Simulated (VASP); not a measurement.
# CmNiC2 (Amm2) in VASP: further runs

CmNiC2 is run at these levels: PBE+U; tasks: single point.

Program: VASP 6.6.1. These are calculated values, not measurements. Logs are shortened: lines on timing, memory, paths and dates and some standing lists are left out, and cuts for length are marked.

## (1) The cell of the first run

Symmetry: Amm2, No. 38, orthorhombic system. Conventional cell: a = 3.771 Å, b = 4.534 Å, c = 6.098 Å, α = 90.00°, β = 90.00°, γ = 90.00°. Within 3.8 Å of Cm (site symmetry mm2) lie 12 C at 2.73 to 3.70 Å and 6 Ni at 3.02 to 3.03 Å and 6 Cm at 3.77 to 3.80 Å. Within 2.6 Å of Ni (site symmetry mm2) lie 4 C at 1.96 to 2.01 Å. Within 1.8 Å of C (site symmetry m) lie 1 C at 1.37 Å.

## (2) Single point, PBE+U, collinear spin

The input, INCAR:

```
PREC = Accurate ; ENCUT = 520
EDIFF = 1E-6 ; ISMEAR = 0
SIGMA = 0.05 ; LREAL = F
LASPH = T ; NELM = 150
ALGO = Normal ; ISIF = 2
LWAVE = F ; LCHARG = F
ISPIN = 2 ; MAGMOM = 7.4 0.08 0 0
LORBIT = 11 ; LMAXMIX = 6
LDAU = T ; LDAUTYPE = 2
LDAUL = 3 -1 -1 ; LDAUU = 4 0 0
LDAUJ = 0 0 0 ; LDAUPRINT = 1
GGA = PE ; NBANDS = 30
```

The input, KPOINTS:

```
regular mesh
0
Gamma
  8 8 8
```

The input, POSCAR:

```
CmNiC2
1.0
    3.7713316795      0.0000000000      0.0000000000
    0.0000000000      2.2670066046      3.0491628825
    0.0000000000     -2.2670066046      3.0491628825
Cm Ni C
1 1 2
Direct
    0.0000000000      0.0065234103      0.0065234103
    0.5000000000      0.3922958534      0.3922958534
    0.5000000000      0.5510023083      0.8529784280
    0.5000000000      0.8529784280      0.5510023083
```

Potentials or basis: VASP PAW PBE potentials, release 64 (Cm, Ni, C).

Run with:

```console
cat potpaw_PBE.64/Cm/POTCAR potpaw_PBE.64/Ni/POTCAR potpaw_PBE.64/C/POTCAR > POTCAR
mpirun -np 1 vasp_std > vasp.out
```

OUTCAR:

```text
PREC = Accurate
   ENCUT = 520
   EDIFF = 1E-6
   ISMEAR = 0
   LREAL = F
   LASPH = T
   NELM = 150
   ISIF = 2
   ISPIN = 2
   LORBIT = 11
   GGA = PE

 ion  position               nearest neighbor table
   1  0.000  0.007  0.007-   3 2.73   4 2.73   3 2.73   4 2.73   3 2.74   4 2.74   3 2.74   4 2.74
                             2 3.02   2 3.02   2 3.03   2 3.03   2 3.03   2 3.03
   2  0.500  0.392  0.392-   3 1.96   4 1.96   3 2.01   4 2.01   1 3.02   1 3.02   1 3.03   1 3.03
                             1 3.03   1 3.03
   3  0.500  0.551  0.853-   4 1.37   2 1.96   2 2.01   1 2.73   1 2.73   1 2.74   1 2.74
   4  0.500  0.853  0.551-   3 1.37   2 1.96   2 2.01   1 2.73   1 2.73   1 2.74   1 2.74

  LATTYP: Found a base centered orthorhombic cell.
 ALAT       =     4.5340132092
 B/A-ratio  =     1.3450172030
 C/A-ratio  =     0.8317866547

  Lattice vectors:

 A1 = (   0.0000000000,   2.2670066046,  -3.0491628825)
 A2 = (   0.0000000000,   2.2670066046,   3.0491628825)
 A3 = (   3.7713316795,   0.0000000000,   0.0000000000)

Analysis of symmetry for initial positions (statically):
=====================================================================
 Subroutine PRICEL returns:
 Original cell was already a primitive cell.

 Routine SETGRP: Setting up the symmetry group for a
 base centered orthorhombic supercell.

 Subroutine GETGRP returns: Found  4 space group operations
 (whereof  4 operations were pure point group operations)
 out of a pool of  8 trial point group operations.

The static configuration has the point symmetry C_2v.

Analysis of symmetry for dynamics (positions and initial velocities):
=====================================================================
 Subroutine PRICEL returns:
 Original cell was already a primitive cell.

 Routine SETGRP: Setting up the symmetry group for a
 base centered orthorhombic supercell.

 Subroutine GETGRP returns: Found  4 space group operations
 (whereof  4 operations were pure point group operations)
 out of a pool of  8 trial point group operations.

The dynamic configuration has the point symmetry C_2v.

Analysis of structural, dynamic, and magnetic symmetry:
=====================================================================
 Subroutine PRICEL returns:
 Original cell was already a primitive cell.

 Routine SETGRP: Setting up the symmetry group for a
 base centered orthorhombic supercell.

 Subroutine GETGRP returns: Found  4 space group operations
 (whereof  4 operations were pure point group operations)
 out of a pool of  8 trial point group operations.

The overall configuration has the point symmetry C_2v.

 Subroutine INISYM returns: Found  4 space group operations
 (whereof  4 operations are pure point group operations),
 and found     1 'primitive' translations

----------------------------------------------------------------------------------------

                                     Primitive cell

  volume of cell :      52.1385
[... 126 lines left out ...]
   LEPSILON=     F    determine dielectric tensor
   LRPA    =     F    only Hartree local field effects (RPA)
 spin polarized calculation
 Gauss-broadening in eV      SIGMA  =   0.05
  energy-cutoff  :      520.00
  volume of cell :       52.14
 maximum number of plane-waves:      1426
   NGX = 15   NGY = 15   NGZ = 15

 number of electron      36.0000000 magnetization       7.4800000

atom =   1  type =  1  l = 3

 onsite density matrix

spin component  1

  0.0132  0.0000 -0.0017  0.0000  0.0000  0.0000  0.0000
  0.0000  0.0196  0.0000  0.0000  0.0000  0.0000  0.0000
 -0.0017  0.0000  0.0064  0.0000  0.0000  0.0000  0.0000
  0.0000  0.0000  0.0000  0.0084  0.0000 -0.0030  0.0000
  0.0000  0.0000  0.0000  0.0000  0.0176  0.0000  0.0063
  0.0000  0.0000  0.0000 -0.0030  0.0000  0.0096  0.0000
  0.0000  0.0000  0.0000  0.0000  0.0063  0.0000  0.0125

spin component  2

  0.9925  0.0000 -0.0001  0.0000  0.0000  0.0000  0.0000
  0.0000  0.9890  0.0000  0.0000  0.0000  0.0000  0.0000
 -0.0001  0.0000  0.9881  0.0000  0.0000  0.0000  0.0000
  0.0000  0.0000  0.0000  0.9905  0.0000 -0.0021  0.0000
  0.0000  0.0000  0.0000  0.0000  0.9917  0.0000  0.0014
  0.0000  0.0000  0.0000 -0.0021  0.0000  0.9907  0.0000
  0.0000  0.0000  0.0000  0.0000  0.0014  0.0000  0.9900

 occupancies and eigenvectors

  o =  0.0060  v = -0.2299  0.0000 -0.9732  0.0000  0.0000  0.0000  0.0000  0.0000  0.0000  0.0000  0.0000  0.0000  0.0000  0.0000      0.0000  0.0000  0.0000  0.0000  0.0000  0.0000  0.0000  0.0000  0.0000  0.0000  0.0000  0.0000  0.0000  0.0000
  o =  0.0060  v =  0.0000  0.0000  0.0000 -0.7703  0.0000 -0.6376  0.0000  0.0000  0.0000  0.0000  0.0000  0.0000  0.0000  0.0000      0.0000  0.0000  0.0000  0.0000  0.0000  0.0000  0.0000  0.0000  0.0000  0.0000  0.0000  0.0000  0.0000  0.0000
  o =  0.0083  v =  0.0000  0.0000  0.0000  0.0000  0.5574  0.0000 -0.8302  0.0000  0.0000  0.0000  0.0000  0.0000  0.0000  0.0000      0.0000  0.0000  0.0000  0.0000  0.0000  0.0000  0.0000  0.0000  0.0000  0.0000  0.0000  0.0000  0.0000  0.0000
  o =  0.0120  v =  0.0000  0.0000  0.0000 -0.6376  0.0000  0.7703  0.0000  0.0000  0.0000  0.0000  0.0000  0.0000  0.0000  0.0000      0.0000  0.0000  0.0000  0.0000  0.0000  0.0000  0.0000  0.0000  0.0000  0.0000  0.0000  0.0000  0.0000  0.0000
  o =  0.0136  v = -0.9732  0.0000  0.2299  0.0000  0.0000  0.0000  0.0000  0.0000  0.0000  0.0000  0.0000  0.0000  0.0000  0.0000      0.0000  0.0000  0.0000  0.0000  0.0000  0.0000  0.0000  0.0000  0.0000  0.0000  0.0000  0.0000  0.0000  0.0000
  o =  0.0196  v =  0.0000  1.0000  0.0000  0.0000  0.0000  0.0000  0.0000  0.0000  0.0000  0.0000  0.0000  0.0000  0.0000  0.0000      0.0000  0.0000  0.0000  0.0000  0.0000  0.0000  0.0000  0.0000  0.0000  0.0000  0.0000  0.0000  0.0000  0.0000
  o =  0.0218  v =  0.0000  0.0000  0.0000  0.0000 -0.8302  0.0000 -0.5574  0.0000  0.0000  0.0000  0.0000  0.0000  0.0000  0.0000      0.0000  0.0000  0.0000  0.0000  0.0000  0.0000  0.0000  0.0000  0.0000  0.0000  0.0000  0.0000  0.0000  0.0000
  o =  0.9881  v =  0.0000  0.0000  0.0000  0.0000  0.0000  0.0000  0.0000 -0.0136  0.0000 -0.9999  0.0000  0.0000  0.0000  0.0000      0.0000  0.0000  0.0000  0.0000  0.0000  0.0000  0.0000  0.0000  0.0000  0.0000  0.0000  0.0000  0.0000  0.0000
  o =  0.9885  v =  0.0000  0.0000  0.0000  0.0000  0.0000  0.0000  0.0000  0.0000  0.0000  0.0000 -0.7284  0.0000 -0.6852 -0.0000      0.0000  0.0000  0.0000  0.0000  0.0000  0.0000  0.0000  0.0000  0.0000  0.0000  0.0000  0.0000  0.0000  0.0000
  o =  0.9890  v =  0.0000  0.0000  0.0000  0.0000  0.0000  0.0000  0.0000  0.0000  1.0000  0.0000  0.0000  0.0000  0.0000  0.0000      0.0000  0.0000  0.0000  0.0000  0.0000  0.0000  0.0000  0.0000  0.0000  0.0000  0.0000  0.0000  0.0000  0.0000
  o =  0.9892  v =  0.0000  0.0000  0.0000  0.0000  0.0000  0.0000  0.0000  0.0000  0.0000  0.0000 -0.0000 -0.4989 -0.0000  0.8667      0.0000  0.0000  0.0000  0.0000  0.0000  0.0000  0.0000  0.0000  0.0000  0.0000  0.0000  0.0000  0.0000  0.0000
  o =  0.9925  v =  0.0000  0.0000  0.0000  0.0000  0.0000  0.0000  0.0000 -0.9999  0.0000  0.0136  0.0000  0.0000  0.0000  0.0000      0.0000  0.0000  0.0000  0.0000  0.0000  0.0000  0.0000  0.0000  0.0000  0.0000  0.0000  0.0000  0.0000  0.0000
  o =  0.9925  v =  0.0000  0.0000  0.0000  0.0000  0.0000  0.0000  0.0000  0.0000  0.0000  0.0000  0.0000  0.8667 -0.0000  0.4989      0.0000  0.0000  0.0000  0.0000  0.0000  0.0000  0.0000  0.0000  0.0000  0.0000  0.0000  0.0000  0.0000  0.0000
  o =  0.9927  v =  0.0000  0.0000  0.0000  0.0000  0.0000  0.0000  0.0000  0.0000  0.0000  0.0000 -0.6852  0.0000  0.7284  0.0000      0.0000  0.0000  0.0000  0.0000  0.0000  0.0000  0.0000  0.0000  0.0000  0.0000  0.0000  0.0000  0.0000  0.0000

 number of electron      36.0000002 magnetization      -7.2659079

 Free energy of the ion-electron system (eV)
  ---------------------------------------------------
  ext. energy  EPLUGINS =         0.00000000
  ---------------------------------------------------
  free energy    TOTEN  =       -41.90884597 eV

  energy without entropy =      -41.90605073  energy(sigma->0) =      -41.90744835

 E-fermi :   9.9227     XC(G=0): -12.0133

 val. band max:        9.9221323043   @ k =   0.2500  -0.1250   0.1250
 cond. band min:       9.9230289571   @ k =   0.1250   0.5000   0.1250
 fundamental gap:      0.0008966528
 Fermi energy:         9.9227250615

 spin component 1

 k-point     1 :       0.0000    0.0000    0.0000
  band No.  band energies     occupation
      1     -38.4650      1.00000
      2      -9.2908      1.00000
      3      -9.2216      1.00000
      4      -9.1582      1.00000
      5      -5.8392      1.00000
      6       1.7763      1.00000
[... 1577 lines left out ...]
     29      16.2884      0.00000
     30      17.4439      0.00000

 [... further k-points ...]
[... 5 lines left out ...]
  --------------------------------------------------------------------------------------
  -------------------------------------------------------------------------------------
  Total       -0.2219499     -0.0002581      0.0045910      0.0000000      0.0000000      0.0000000
  in kB       -6.8203622     -0.0079326      0.1410788      0.0000000      0.0000000      0.0000000
  external PRESSURE =      -2.2290720 kB  Pullay stress =       0.0000000 kB

 VOLUME and BASIS-vectors are now :
 -----------------------------------------------------------------------------
  energy-cutoff  :      520.00
  volume of cell :       52.14
      direct lattice vectors                 reciprocal lattice vectors
     3.771331679  0.000000000  0.000000000     0.265158327  0.000000000  0.000000000
     0.000000000  2.267006605  3.049162883     0.000000000  0.220555158  0.163979433
     0.000000000 -2.267006605  3.049162883     0.000000000 -0.220555158  0.163979433

 POSITION                                       TOTAL-FORCE (eV/Angst)
 -----------------------------------------------------------------------------------
      0.00000      0.00000      0.03978         0.000000     -0.000000      0.013523
      1.88567      0.00000      2.39235         0.000000     -0.000000     -0.025485
      1.88567     -0.68458      4.28097         0.000000     -0.046985      0.005981
      1.88567      0.68458      4.28097         0.000000      0.046985      0.005981
 -----------------------------------------------------------------------------------
    total drift:                                0.000000      0.000001     -0.000284

  FREE ENERGIE OF THE ION-ELECTRON SYSTEM (eV)
  ---------------------------------------------------
  free  energy   TOTEN  =       -41.9088459728 eV

  energy  without entropy=      -41.9060507256  energy(sigma->0) =      -41.90744835

 total charge

# of ion       s       p       d       f       tot
--------------------------------------------------
    1        2.149   6.277   0.779   7.001  16.205
    2        0.506   0.670   8.414   0.000   9.590
    3        0.873   1.577   0.000   0.000   2.450
    4        0.873   1.577   0.000   0.000   2.450
--------------------------------------------------
tot          4.401  10.101   9.193   7.001  30.695

 magnetization (x)

# of ion       s       p       d       f       tot
--------------------------------------------------
    1       -0.022   0.088  -0.167  -6.831  -6.932
    2        0.005  -0.013  -0.072   0.000  -0.080
    3        0.004   0.013   0.000   0.000   0.018
    4        0.004   0.013   0.000   0.000   0.018
--------------------------------------------------
tot         -0.008   0.102  -0.239  -6.831  -6.976
```

It took 17 min on 1 thread of Intel Xeon Platinum 8259CL at 2.50GHz (Skylake/Cascade Lake), shared host; peak memory 0.41 GiB.

What came out:

```
Free energy                                           : -41.9088 eV
Pressure                                              : -0.2 GPa
Largest force                                         : 0.047 eV/Å
Net moment                                            : -7.27 μB per cell
Site moments                                          : Cm -6.93; Ni -0.08; C +0.02 μB
Valence electrons inside the program's atomic spheres : Cm 16.20; Ni 9.59; C 2.45
```

Forces in eV/Å, atoms in the order of the input:
```
Cm   0.000  0.000  0.014
Ni   0.000  0.000 -0.025
C    0.000 -0.047  0.006
C    0.000  0.047  0.006
```

Stress tensor (GPa, compression positive):
```
-0.68  0.00  0.00
 0.00  0.00  0.00
 0.00  0.00  0.01
```

Eigenvalues of the final occupation matrices:
```
    site  spin  trace                         eigenvalues
site 1 f     1   0.09  0.01 0.01 0.01 0.01 0.01 0.02 0.02
site 1 f     2   6.93  0.99 0.99 0.99 0.99 0.99 0.99 0.99
```

Caveat: the magnetic or orbital state may not be the lowest; spin-orbit coupling is left out, which moves the levels of the heavy elements; the U is typed as a test and isn't derived for this compound.

(Part 1 of 2 ends here.)
